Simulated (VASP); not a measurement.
Output of a VASP run:

### OUTCAR
```
 ion  position               nearest neighbor table
   1  0.000  0.000  0.000-   2 2.15   2 2.15   2 2.15   2 2.15   2 2.15   2 2.15
   2  0.500  0.500  0.500-   1 2.15   1 2.15   1 2.15   1 2.15   1 2.15   1 2.15
  LATTYP: Found a face centered cubic cell.
 ALAT       =     4.2998711340
 Subroutine PRICEL returns:
 Original cell was already a primitive cell.
 Subroutine GETGRP returns: Found 48 space group operations
The static configuration has the point symmetry O_h .
The dynamic configuration has the point symmetry O_h .
 Subroutine INISYM returns: Found 48 space group operations
 Subroutine IBZKPT returns following result:
 Found    104 irreducible k-points:

 Following reciprocal coordinates:
            Coordinates               Weight
  0.000000  0.000000  0.000000      1.000000
  0.071429  0.000000  0.000000      8.000000
  0.142857  0.000000  0.000000      8.000000
  0.214286  0.000000  0.000000      8.000000
  0.285714  0.000000  0.000000      8.000000
  0.357143  0.000000  0.000000      8.000000
  0.428571  0.000000  0.000000      8.000000
  0.500000  0.000000  0.000000      4.000000
  0.071429  0.071429  0.000000      6.000000
  0.142857  0.071429  0.000000     24.000000
  0.214286  0.071429  0.000000     24.000000
  0.285714  0.071429  0.000000     24.000000
  0.357143  0.071429  0.000000     24.000000
  0.428571  0.071429  0.000000     24.000000
  0.500000  0.071429  0.000000     24.000000
 -0.428571  0.071429  0.000000     24.000000
 -0.357143  0.071429  0.000000     24.000000
 -0.285714  0.071429  0.000000     24.000000
 -0.214286  0.071429  0.000000     24.000000
 -0.142857  0.071429  0.000000     24.000000
 -0.071429  0.071429  0.000000     12.000000
  0.142857  0.142857  0.000000      6.000000
  0.214286  0.142857  0.000000     24.000000
  0.285714  0.142857  0.000000     24.000000
  0.357143  0.142857  0.000000     24.000000
  0.428571  0.142857  0.000000     24.000000
  0.500000  0.142857  0.000000     24.000000
 -0.428571  0.142857  0.000000     24.000000
 -0.357143  0.142857  0.000000     24.000000
 -0.285714  0.142857  0.000000     24.000000
 -0.214286  0.142857  0.000000     24.000000
 -0.142857  0.142857  0.000000     12.000000
  0.214286  0.214286  0.000000      6.000000
  0.285714  0.214286  0.000000     24.000000
  0.357143  0.214286  0.000000     24.000000
  0.428571  0.214286  0.000000     24.000000
  0.500000  0.214286  0.000000     24.000000
 -0.428571  0.214286  0.000000     24.000000
 -0.357143  0.214286  0.000000     24.000000
 -0.285714  0.214286  0.000000     24.000000
   k-points           NKPTS =    104   k-points in BZ     NKDIM =    104   number of bands    NBANDS=     13
   number of dos      NEDOS =    301   number of ions     NIONS =      2
   total plane-waves  NPLWV =  13824
   dimension x,y,z NGX =    24 NGY =   24 NGZ =   24
   dimension x,y,z NGXF=    48 NGYF=   48 NGZF=   48
   ions per type =               1   1
   PREC   = accura    normal or accurate (medium, high low for compatibility)
   ISTART =      0    job   : 0-new  1-cont  2-samecut
   ICHARG =      2    charge: 1-file 2-atom 10-const
   ISPIN  =      1    spin polarized calculation?
   LNONCOLLINEAR =      F non collinear calculations
   LSORBIT =      F    spin-orbit coupling
   INIWAV =      1    electr: 0-lowe 1-rand  2-diag
   ENCUT  =  600.0 eV  44.10 Ry    6.64 a.u.   6.07  6.07  6.07*2*pi/ulx,y,z
   NELM   =    100;   NELMIN=  2; NELMDL= -5     # of ELM steps
   EDIFF  = 0.1E-06   stopping-criterion for ELM
   LREAL  =      F    real-space projection
   NLSPLINE    = F    spline interpolate recip. space projectors
   LMAXMIX     =    4 max onsite mixed and CHGCAR
   VOSKOWN=      0    Vosko Wilk Nusair interpolation
   EDIFFG = -.1E-01   stopping-criterion for IOM
   NSW    =     40    number of steps for IOM
   NBLOCK =      1;   KBLOCK =     40    inner block; outer block
   IBRION =      2    ionic relax: 0-MD 1-quasi-New 2-CG
...
```

**OSZICAR**
```
       N       E                     dE             d eps       ncg     rms          rms(c)
DAV:   1     0.190847067082E+03    0.19085E+03   -0.11394E+04  2704   0.165E+03
DAV:   2    -0.117312495945E+02   -0.20258E+03   -0.19506E+03  3050   0.539E+02
DAV:   3    -0.231070012010E+02   -0.11376E+02   -0.10951E+02  3797   0.111E+02
DAV:   4    -0.238056551043E+02   -0.69865E+00   -0.68333E+00  4136   0.273E+01
DAV:   5    -0.238304603898E+02   -0.24805E-01   -0.24791E-01  3971   0.394E+00    0.138E+01
DAV:   6    -0.204833850870E+02    0.33471E+01   -0.14859E+01  4450   0.402E+01    0.470E+00
DAV:   7    -0.203943145235E+02    0.89071E-01   -0.67362E-01  3749   0.979E+00    0.305E+00
DAV:   8    -0.203890862765E+02    0.52282E-02   -0.16149E-01  3669   0.436E+00    0.932E-01
DAV:   9    -0.203846248051E+02    0.44615E-02   -0.40669E-02  3773   0.207E+00    0.471E-01
DAV:  10    -0.203847097013E+02   -0.84896E-04   -0.26346E-03  3725   0.710E-01    0.173E-01
DAV:  11    -0.203846093685E+02    0.10033E-03   -0.69354E-04  3516   0.272E-01    0.346E-02
DAV:  12    -0.203846094647E+02   -0.96217E-07   -0.30879E-05  3859   0.813E-02    0.769E-03
DAV:  13    -0.203846095418E+02   -0.77102E-07   -0.14120E-06  4139   0.146E-02    0.497E-03
DAV:  14    -0.203846098689E+02   -0.32712E-06   -0.34545E-07  3122   0.771E-03    0.168E-03
DAV:  15    -0.203846099227E+02   -0.53821E-07   -0.48744E-08  1792   0.320E-03
   1 F= -.16663119E+02 E0= -.16662879E+02  d E =-.166631E+02
```

**OUTCAR**
```
------------------------ aborting loop because EDIFF is reached ----------------------------------------
  FORCE on cell =-STRESS in cart. coord.  units (eV):
  Direction    XX          YY          ZZ          XY          YZ          ZX
  --------------------------------------------------------------------------------------
  Total        3.7266353      3.7266353      3.7266353     -0.0000000     -0.0000000      0.0000000
  in kB      300.4146744    300.4146744    300.4146744     -0.0000000     -0.0000000      0.0000000
  external PRESSURE =       0.4146744 kB  Pullay stress =     300.0000000 kB
  volume of cell :       19.87
      direct lattice vectors                 reciprocal lattice vectors
     0.000000000  2.149935567  2.149935567    -0.232565109  0.232565109  0.232565109
     2.149935567  0.000000000  2.149935567     0.232565109 -0.232565109  0.232565109
     2.149935567  2.149935567  0.000000000     0.232565109  0.232565109 -0.232565109
  FREE ENERGIE OF THE ION-ELECTRON SYSTEM (eV)
  ---------------------------------------------------
  free  energy   TOTEN  =       -20.3846099227 eV

  energy  without entropy=      -20.3838905357  energy(sigma->0) =      -20.38437013
  enthalpy is  TOTEN    =       -16.6631186810 eV   P V=        3.7214912417

 reached required accuracy - stopping structural energy minimisation
```
(Selected blocks of OUTCAR.)

POSCAR:
```
NbN
1
   -0.0000000000     2.1499355670     2.1499355670
    2.1499355670    -0.0000000000     2.1499355670
    2.1499355670     2.1499355670    -0.0000000000
Nb N
1 1
Direct
  0.0000000000   0.0000000000   0.0000000000
  0.5000000000   0.5000000000   0.5000000000
```

Task: Reconstruct the remaining input files.

Result: This is not unique; one that fits is the input of the run itself, PBE GGA, plane waves, VASP's PBE PAW potentials (set 64).

File KPOINTS:
```
Automatic mesh
0
G
 14 14 14
0 0 0
```

**INCAR**
```
SYSTEM = NbN
PREC = Accurate; ENCUT = 600; LREAL = .FALSE.
LASPH = .TRUE.
EDIFF = 1E-7; NELM = 100; ALGO = Normal
LMAXMIX = 4
ISMEAR = 1; SIGMA = 0.1
GGA = PE
IBRION = 2; NSW = 40; ISIF = 3
EDIFFG = -0.01; PSTRESS = 300
LWAVE = .FALSE.; LCHARG = .FALSE.
```

POTCAR, in this order: Nb_sv N (PBE.64 set). Program: vasp_std.

The compound is NbN in the rock salt structure, the cubic δ form, which competes with hexagonal ones. It was relaxed first under an external pressure of 30 GPa. VASP warned that the highest band is occupied, so more bands are needed.
